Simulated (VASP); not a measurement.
Here is a VASP 6.6.1 calculation.

INCAR

```
PREC = Accurate
ENCUT = 520
EDIFF = 1E-7
ISMEAR = -1
SIGMA = 0.02
LREAL = False
LASPH = True
NELM = 100
ALGO = Fast
ISIF = 2
LWAVE = False
LCHARG = False
GGA = PE
NBANDS = 28
```

File KPOINTS:

```
regular mesh
0
Gamma
  12 12 4
```

The input POSCAR:

```
TlF
1.0
    3.7753629627      0.0000000000      0.0000000000
   -1.8876814814      3.2695602342      0.0000000000
    0.0000000000      0.0000000000      6.8461140678
Tl F
2 2
Direct
    0.0000000000      0.0000000000      0.0000000000
    0.0000000000      0.0000000000      0.5000000000
    0.3333333333      0.6666666667      0.2500000000
    0.6666666667      0.3333333333      0.7500000000
```

Potentials or basis: VASP PAW PBE potentials, release 64 (Tl_d, F).

Command:

```console
$ cat potpaw_PBE.64/Tl_d/POTCAR potpaw_PBE.64/F/POTCAR > POTCAR
$ mpirun -np 1 vasp_std > vasp.out
```

Problem. Predict the pressure.

Solution. 2.9 GPa.

Problem. Estimate the band gap on the k mesh.

Solution. 1.97 eV, direct.

Stress tensor (GPa, compression positive):
```
2.68 0.00 0.00
0.00 2.68 0.00
0.00 0.00 3.49
```

Caveat: spin-orbit coupling is left out, which as a rule narrows the gap of such compounds by several tenths of an eV. A k mesh can miss the band edges.

The PBE single point behind this (4 atoms in its input) needed 73 s (wall time) on one MPI rank of Intel Xeon 6975P-C (Granite Rapids). The host was shared with other jobs, which can slow a run.
